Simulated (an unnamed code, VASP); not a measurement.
# KVSe3 in two plane-wave programs, part 2 of 3

One calculation is typed for both programs; each brings its own data sets. How far apart do they land? The cell is generated by rule, not measured, and may not be a known phase. The cell is taken from a series of runs on this material, whose earlier steps may have relaxed, scaled, displaced or heated it; both programs get it as it stands.

VASP 6.6.1 and the unnamed code.

So far: The structure; the unnamed code: relaxation of cell and atoms, PBEsol, pair 1.

## 3. VASP: relaxation of cell and atoms, PBEsol, pair 1

Level of this step: PBEsol, no spin polarisation; plane waves and PAW (K_sv, V_sv, Se); invented cell (VASP).

The same cell, functional, mesh and smearing now go to VASP, with its own data sets.

Lines of VASP's logs that name or quote its potential files are left out.

The input, INCAR:

```
SYSTEM = KVSe3
PREC = Accurate
ENCUT = 500
EDIFF = 1E-07
NELM = 120
ISMEAR = 1
SIGMA = 0.2
LREAL = .FALSE.
ALGO = Normal
GGA = PS
NBANDS = 26
LASPH = .TRUE.
LORBIT = 11
LWAVE = .FALSE.
LCHARG = .FALSE.
ISIF = 3
IBRION = 2
NSW = 80
EDIFFG = -0.005
GGA_COMPAT = .FALSE.
NELMIN = 4
KPAR = 2
```

The input, POSCAR:

```
KVSe3
1.0
    4.6626980000      0.0000000000      0.0000000000
    0.0000000000      4.6626980000      0.0000000000
    0.0000000000      0.0000000000      5.6631120000
K V Se
1 1 3
Direct
    0.0000000000      0.0000000000      0.9796131526
    0.5000000000      0.5000000000      0.6003432388
    0.5000000000      0.0000000000      0.4753808507
    0.5000000000      0.5000000000      0.9878729222
    0.0000000000      0.5000000000      0.4753808507
```

The input, KPOINTS:

```
Automatic mesh
0
Gamma
8 8 6
0 0 0
```

Potentials, in the order of the species: K_sv, V_sv and Se (PBE family, release 64).

Command:

```console
> mpirun -np 2 vasp_std
```

Numbers of over 12 decimals in the logs are rounded to 6 here.

Output:

```text
[banner, memory and clock lines left out]
running    2 mpi-ranks, on    1 nodes
 distrk:  each k-point on    1 cores,    2 groups
 distr:  one band on    1 cores,    1 groups

 POSCAR found type information on POSCAR K V Se
 POSCAR found :  3 types and       5 ions
|                                                                             |
|               ----> ADVICE to this user running VASP <----                  |
|                                                                             |
|     You enforced a specific xc type in the INCAR file but a different       |
|     [... a line on the potential file left out ...]
|     I HOPE YOU KNOW WHAT YOU ARE DOING!                                     |
|                                                                             |

 LDA part: xc-table for (Slater+PW92), standard interpolation
 POSCAR, INCAR and KPOINTS ok, starting setup
 FFT: planning ... GRIDC
 FFT: planning ... GRID_SOFT
 FFT: planning ... GRID
 WAVECAR not read
 entering main loop
       N       E                     dE             d eps       ncg     rms          rms(c)
DAV:   1     0.320393141808E+03    0.32039E+03   -0.20010E+04  3464   0.137E+03
DAV:   2    -0.538147076978E+01   -0.32577E+03   -0.32012E+03  3598   0.360E+02
DAV:   3    -0.296045741412E+02   -0.24223E+02   -0.23738E+02  4144   0.886E+01
DAV:   4    -0.303206039152E+02   -0.71603E+00   -0.71458E+00  4544   0.131E+01
DAV:   5    -0.303318651260E+02   -0.11261E-01   -0.11255E-01  4226   0.154E+00    0.225E+01
DAV:   6    -0.441996995133E+02   -0.13868E+02   -0.22727E+02  3390   0.586E+01    0.426E+01
DAV:   7    -0.263006039729E+02    0.17899E+02   -0.72384E+01  3286   0.743E+01    0.108E+01
DAV:   8    -0.257022969012E+02    0.59831E+00   -0.67536E+00  3262   0.127E+01    0.254E+00
DAV:   9    -0.256523909054E+02    0.49906E-01   -0.31390E-01  3806   0.308E+00    0.120E+00
DAV:  10    -0.256410487724E+02    0.11342E-01   -0.11638E-01  3480   0.149E+00    0.631E-01
DAV:  11    -0.256381302824E+02    0.29185E-02   -0.29124E-02  3762   0.981E-01    0.306E-01
DAV:  12    -0.256383133243E+02   -0.18304E-03   -0.23922E-03  3512   0.267E-01    0.166E-01
DAV:  13    -0.256382183488E+02    0.94975E-04   -0.17089E-03  3634   0.227E-01    0.693E-02
DAV:  14    -0.256381941419E+02    0.24207E-04   -0.13732E-04  3430   0.787E-02    0.192E-02
DAV:  15    -0.256381944902E+02   -0.34833E-06   -0.19349E-05  3532   0.209E-02    0.983E-03
DAV:  16    -0.256381938602E+02    0.62999E-06   -0.50722E-06  3814   0.127E-02    0.323E-03
DAV:  17    -0.256381938643E+02   -0.40441E-08   -0.19110E-07  2326   0.292E-03
   1 F= -.25638194E+02 E0= -.25642750E+02  d E =-.256382E+02
[...]
2 F= -.25638238E+02 E0= -.25642809E+02  d E =-.442731E-04
[...]
3 F= -.25638291E+02 E0= -.25642855E+02  d E =-.969590E-04
[...]
4 F= -.25638302E+02 E0= -.25642893E+02  d E =-.108372E-04
[...]
5 F= -.25638302E+02 E0= -.25642889E+02  d E =-.113737E-04
[...]
6 F= -.25638302E+02 E0= -.25642888E+02  d E =-.114168E-04
 curvature:  -0.40 expect dE=-0.128E-05 dE for cont linesearch -0.492E-11
 trial: gam= 0.13817 g(F)=  0.246E-05 g(S)=  0.722E-06 ort = 0.198E-07 (trialstep = 0.878E+00)
 search vector abs. value=  0.380E-05
 bond charge predicted
       N       E                     dE             d eps       ncg     rms          rms(c)
DAV:   1    -0.256383068479E+02   -0.46101E-05   -0.41965E-04  3740   0.282E-01    0.158E-02
DAV:   2    -0.256383089791E+02   -0.21311E-05   -0.67507E-05  3190   0.553E-02    0.193E-02
DAV:   3    -0.256383059250E+02    0.30541E-05   -0.39681E-05  3254   0.328E-02    0.101E-02
DAV:   4    -0.256383046785E+02    0.12465E-05   -0.46186E-06  3270   0.150E-02    0.149E-03
DAV:   5    -0.256383046379E+02    0.40584E-07   -0.16316E-07  2396   0.316E-03
   7 F= -.25638305E+02 E0= -.25642889E+02  d E =-.239791E-05
 trial-energy change:   -0.000002  1 .order   -0.000002   -0.000003   -0.000002
 step:   3.4443(harm=  3.4443)  dis= 0.00041  next Energy=   -25.638308 (dE=-0.549E-05)
 reached required accuracy - stopping structural energy minimisation
```

Parts of OUTCAR (step 3):

```text
ion  position               nearest neighbor table
   1  0.000  0.000  0.980-   4 3.30   4 3.30   4 3.30   4 3.30
   2  0.500  0.500  0.600-   4 2.19   3 2.44   5 2.44   3 2.44   5 2.44
   3  0.500  0.000  0.475-   2 2.44   2 2.44
   4  0.500  0.500  0.988-   2 2.19   1 3.30   1 3.30   1 3.30   1 3.30
   5  0.000  0.500  0.475-   2 2.44   2 2.44

  LATTYP: Found a simple tetragonal cell.
 ALAT       =     4.6626980000
 C/A-ratio  =     1.2145568939

 Subroutine GETGRP returns: Found  8 space group operations
 (whereof  8 operations were pure point group operations)

The static configuration has the point symmetry C_4v.

 Found     60 irreducible k-points:

   k-points           NKPTS =     60   k-points in BZ     NKDIM =     60   number of bands    NBANDS=     26

   dimension x,y,z NGX =    36 NGY =   36 NGZ =   42
   dimension x,y,z NGXF=    72 NGYF=   72 NGZF=   84

   ENCUT  =  500.0 eV  36.75 Ry    6.06 a.u.   8.50  8.50 10.33*2*pi/ulx,y,z

   NELECT =      40.0000    total number of electrons

 k-points in reciprocal lattice and weights: Automatic mesh
   0.00000000  0.00000000  0.00000000       0.003
   0.12500000  0.00000000  0.00000000       0.010
   0.25000000  0.00000000  0.00000000       0.010
   0.37500000  0.00000000  0.00000000       0.010
   0.50000000  0.00000000  0.00000000       0.005
   0.12500000  0.12500000  0.00000000       0.010
   0.25000000  0.12500000  0.00000000       0.021
   0.37500000  0.12500000  0.00000000       0.021
   0.50000000  0.12500000  0.00000000       0.010
[...]
0.50000000  0.37500000  0.50000000       0.010
   0.50000000  0.50000000  0.50000000       0.003

 average (electrostatic) potential at core
       1 -33.8328       2 -77.9656       3 -54.8692       4 -54.9092       5 -54.8692

 E-fermi :   3.2321

 k-point     1 :       0.0000    0.0000    0.0000
  band No.  band energies     occupation
    ...
     17       1.0568      2.00000
     18       1.2991      2.00000
     19       2.4771      2.00000
     20       2.7497      2.00340
     21       2.7497      2.00340
     22       4.5558     -0.00000
     23       4.5558     -0.00000
     24       4.7205     -0.00000
     25       4.9324     -0.00000
     26       6.3933     -0.00000

 k-point     2 :       0.1250    0.0000    0.0000
  band No.  band energies     occupation
    ...
     17       1.0863      2.00000
     18       1.3287      2.00000
     19       1.9409      2.00000
     20       2.5901      2.00005
     21       3.2155      1.14006
     22       3.7718     -0.00091
     23       4.5398     -0.00000
     24       4.9118     -0.00000
     25       5.1277     -0.00000
     26       6.6430     -0.00000

 k-point     3 :       0.2500    0.0000    0.0000
  band No.  band energies     occupation
    ...
     17       1.1077      2.00000
     18       1.2876      2.00000
     19       1.2945      2.00000
     20       2.0324      2.00000
     21       3.2811      0.59871
     22       3.6652     -0.00904
     23       4.4950     -0.00000
     24       4.6954     -0.00000
     25       5.2386     -0.00000
     26       7.2473      0.00000

  Total       -0.0007150     -0.0007150     -0.0128131      0.0000000      0.0000000     -0.0000000
  in kB       -0.0092859     -0.0092859     -0.1664095      0.0000000      0.0000000     -0.0000000
  external PRESSURE =      -0.0616604 kB  Pullay stress =       0.0000000 kB

  energy-cutoff  :      500.00
  volume of cell :      123.36
      direct lattice vectors                 reciprocal lattice vectors
     4.666829548  0.000000000 -0.000000000     0.214278235  0.000000000 -0.000000000
    -0.000000000  4.666829548  0.000000000     0.000000000  0.214278235  0.000000000
     0.000000000 -0.000000000  5.664237553     0.000000000 -0.000000000  0.176546268

 POSITION                                       TOTAL-FORCE (eV/Angst)
 -----------------------------------------------------------------------------------
      0.00000     -0.00000      5.54890         0.000000     -0.000000      0.001021
      2.33341      2.33341      3.40008        -0.000000      0.000000     -0.003628
      2.33341      4.66683      2.69251         0.000000     -0.000000      0.000522
      2.33341      2.33341      5.59612         0.000000     -0.000000      0.001563
      0.00000      2.33341      2.69251         0.000000     -0.000000      0.000522
 -----------------------------------------------------------------------------------
    total drift:                                0.000000      0.000000      0.000107

  FREE ENERGIE OF THE ION-ELECTRON SYSTEM (eV)
  ---------------------------------------------------
  free  energy   TOTEN  =       -25.6383046379 eV

  energy  without entropy=      -25.6520583828  energy(sigma->0) =      -25.64288922

 reached required accuracy - stopping structural energy minimisation

 total charge
# of ion       s       p       d       tot
------------------------------------------
    1        1.956   5.563   0.031   7.551
    2        2.276   6.211   3.081  11.567
    3        1.471   2.331   0.030   3.833
    4        1.479   2.362   0.029   3.870
    5        1.471   2.331   0.030   3.833
--------------------------------------------------
tot          8.653  18.799   3.202  30.654

[... 3 further parts left out ...]
```

This run has no spin polarisation, so a moment on V, if there is one, isn't seen. The PAW data sets were made with PBE, which is usual practice but a small mismatch for other functionals. The run keeps the 8 symmetry operations of its start, so it cannot find a distortion of lower symmetry.

## 4. Comparison

Known differences besides the potentials themselves: the data sets hold 70 valence electrons in the unnamed code (on its PAW soft_1 files) and 40 in VASP; the cutoff is 420 eV in the unnamed code and 500 eV in VASP; the unnamed code makes its cores anew for this functional, VASP keeps those of its PBE data sets; the unnamed code adds a Pulay correction to the stress that steers its cell, VASP none. Total energies have different zeros and are not compared.

The two programs side by side:

```csv
quantity,unnamed code,VASP,difference
volume (Å³),123.15,123.36,-0.17 %
"edge a after relaxation, in the typed setting (Å)",4.664,4.667,-0.07 %
"edge c after relaxation, in the typed setting (Å)",5.662,5.664,-0.04 %
```

## 5. VASP: relaxation of cell and atoms, PBEsol, pair 2

The relaxed volume is the usual yardstick between codes: in a stiff, nearly cubic crystal its relative difference is about their pressure difference at one cell divided by the bulk modulus. Its start cell is another than that of the pair before, and may be another structure of the material.

INCAR is that of step 3.

The input, POSCAR:

```
KVSe3
1.0
    3.4296300000      1.9800980000      2.9337680000
   -3.4296300000      1.9800980000      2.9337680000
    0.0000000000     -3.9601960000      2.9337680000
K V Se
1 1 3
Direct
    0.0138808976      0.0138808976      0.0138808976
    0.4427076942      0.4427076942      0.4427076942
    0.5189277554      0.9904619976      0.5189277554
    0.9904619976      0.5189277554      0.5189277554
    0.5189277554      0.5189277554      0.9904619976
```

The input, KPOINTS:

```
Automatic mesh
0
Gamma
9 9 9
0 0 0
```

Command:

```console
> mpirun -np 2 vasp_std
```

Output:

```text
[banner, memory and clock lines left out]
running    2 mpi-ranks, on    1 nodes
[...]
[... a notice as in an earlier step ...]

 LDA part: xc-table for (Slater+PW92), standard interpolation
 POSCAR, INCAR and KPOINTS ok, starting setup
[...]
entering main loop
       N       E                     dE             d eps       ncg     rms          rms(c)
DAV:   1     0.329733368460E+03    0.32973E+03   -0.19825E+04  4780   0.137E+03
DAV:   2    -0.285261831691E+01   -0.33259E+03   -0.32651E+03  4934   0.365E+02
DAV:   3    -0.296421961952E+02   -0.26790E+02   -0.26092E+02  6026   0.914E+01
DAV:   4    -0.304358734441E+02   -0.79368E+00   -0.79188E+00  6150   0.136E+01
[...]
DAV:  16    -0.255454407009E+02   -0.26441E-06   -0.12997E-05  5518   0.152E-02    0.795E-03
DAV:  17    -0.255454402397E+02    0.46120E-06   -0.27791E-06  4678   0.782E-03    0.202E-03
DAV:  18    -0.255454402770E+02   -0.37352E-07   -0.25462E-07  2928   0.233E-03
   1 F= -.25545440E+02 E0= -.25546569E+02  d E =-.255454E+02
[... from here on, the cycles between the ionic steps are left out ...]
   2 F= -.25545694E+02 E0= -.25546760E+02  d E =-.253249E-03
   3 F= -.25545736E+02 E0= -.25546818E+02  d E =-.295837E-03
   4 F= -.25545842E+02 E0= -.25546900E+02  d E =-.106285E-03
   5 F= -.25545902E+02 E0= -.25546927E+02  d E =-.165392E-03
[...]
reached required accuracy - stopping structural energy minimisation
```

Parts of OUTCAR (step 5):

```text
  Total        0.0077472      0.0077472     -0.0000651     -0.0000000     -0.0000000      0.0000000
  in kB        0.1039247      0.1039247     -0.0008730     -0.0000000     -0.0000000      0.0000000
  external PRESSURE =       0.0689921 kB  Pullay stress =       0.0000000 kB

 POSITION                                       TOTAL-FORCE (eV/Angst)
 -----------------------------------------------------------------------------------
      0.00000      0.00000      0.12223         0.000000     -0.000000      0.000308
      0.00000      0.00000      3.90108         0.000000     -0.000000      0.004713
     -1.61593      0.93296      5.94373        -0.002953      0.001705     -0.001674
      1.61593      0.93296      5.94373         0.002953      0.001705     -0.001674
      0.00000     -1.86591      5.94373         0.000000     -0.003409     -0.001674
 -----------------------------------------------------------------------------------
    total drift:                               -0.000000      0.000006     -0.000282

  FREE ENERGIE OF THE ION-ELECTRON SYSTEM (eV)
  ---------------------------------------------------
  free  energy   TOTEN  =       -25.5459015058 eV

  energy  without entropy=      -25.5489790852  energy(sigma->0) =      -25.54692737

[... 1 part as in an earlier step ...]

[... 3 further parts left out ...]
[key lines of the parts left out:]
E-fermi :   3.4486
```

The run keeps the 6 symmetry operations of its start, so it cannot find a distortion of lower symmetry.

## 6. The unnamed code: relaxation of cell and atoms, PBEsol, pair 2

The same cell, functional, mesh and smearing now go to the unnamed code, which takes its cutoff from its data sets.

The cell is taken from a series of runs on this material, whose earlier steps may have relaxed, scaled, displaced or heated it; both programs get it as it stands.

The input, input.yaml:

```yaml
crystal:
  lattice:
    - [3.4296304617, 1.9800980703, 2.9337676996]
    - [-3.4296304617, 1.9800980703, 2.9337676996]
    - [0.0, -3.9601961406, 2.9337676996]
  atoms:
    - { symbol: K, position: [0.0138808792, 0.0138808792, 0.0138808792] }
    - { symbol: V, position: [0.4427077439, 0.4427077439, 0.4427077439] }
    - { symbol: Se, position: [0.5189277692, 0.9904620306, 0.5189277692] }
    - { symbol: Se, position: [0.9904620306, 0.5189277692, 0.5189277692] }
    - { symbol: Se, position: [0.5189277692, 0.5189277692, 0.9904620306] }
kpoints:
  mp_grid: { grid: [9, 9, 9] }
hamiltonian:
  xc: pbesol
  pseudopotentials: { kind: paw, paw: { folder: soft_1 }, xc_functional: pbe }
scf:
  occupations: { method: methfessel_paxton, width: 0.2 }
output:
  forces: true
  stress: true
  eigenvalues: true
relax:
  adjacent_minimum: "off"
  f_tol: 0.001
  max_steps: 60
  cell: { stress_tol: 0.01 }
```

Command:

```console
> dft run input.yaml --threads 8 --pin off --max-ram 16384MiB --backend cpu --events-out ev --progress --plain --runs-dir out
```

Output:

```text
[...]
Crystal: 5 atoms, lattice volume = 119.539 Å³
Basis set: ecut = 420 eV, 2361 PW (Γ), exchange–correlation on 72×72×72 points (8 copies of the dense FFT grid, shifted against one another)
Bands: 42, of which v1, the nominal top of the filled ones, is band 35 counted from 1 (34 counted from 0)
Symmetry: 6 space group operations
[...]
k-points: 85 of 729 (time reversal used)
[...]
cell:  # Å, volume = 119.2468 Å³
    - [3.427757, 1.979016, 2.929788]
    - [-3.427757, 1.979016, 2.929788]
    - [-4.1320378016577653e-19, -3.958033, 2.929788]
  atoms:
    - { symbol: K, position: [0.013793, 0.013793, 0.013793] }
    - { symbol: V, position: [0.443693, 0.443693, 0.443693] }
    - { symbol: Se, position: [0.518648, 0.990124, 0.518648] }
    - { symbol: Se, position: [0.990124, 0.518648, 0.518648] }
    - { symbol: Se, position: [0.518648, 0.518648, 0.990124] }
[key lines of the parts left out:]
SCF converged after 6 iterations
Free energy (F): -20677.196116 eV
Fermi energy:    8.021238 eV
P = ⅓ Tr σ = 0.0050 GPa (0.050 kbar)
```

The job ended after 29 s (8 threads of Arm Neoverse V2, shared host; peak memory 0.77 GiB).

## 7. Differences

What differs besides the data sets and the points named for the pairs above, as far as they apply: the data sets hold 70 valence electrons in the unnamed code (on its PAW soft_1 files) and 40 in VASP. Total energies have different zeros and are not compared.

The two programs side by side:

```csv
quantity,unnamed code,VASP,difference
volume (Å³),119.25,119.44,-0.16 %
"edge a after relaxation, in the typed setting (Å)",4.924,4.927,-0.05 %
```

[end of part 2 of 3]

[Lines on the potential files, build, host, timing and source positions are cut from VASP's logs without a mark.]

[Logs are printed without paths, hosts, clocks, repeated set-up lines and the standing remarks that a program may print on its own settings, such as how far it seeks lower states.]

[Hosts, paths, dates, database ids (printed as entryN), source tags and the programs' standing remarks are cut or masked in the printed files.]

[VASP runs that did not converge can be left out without a line of their own.]
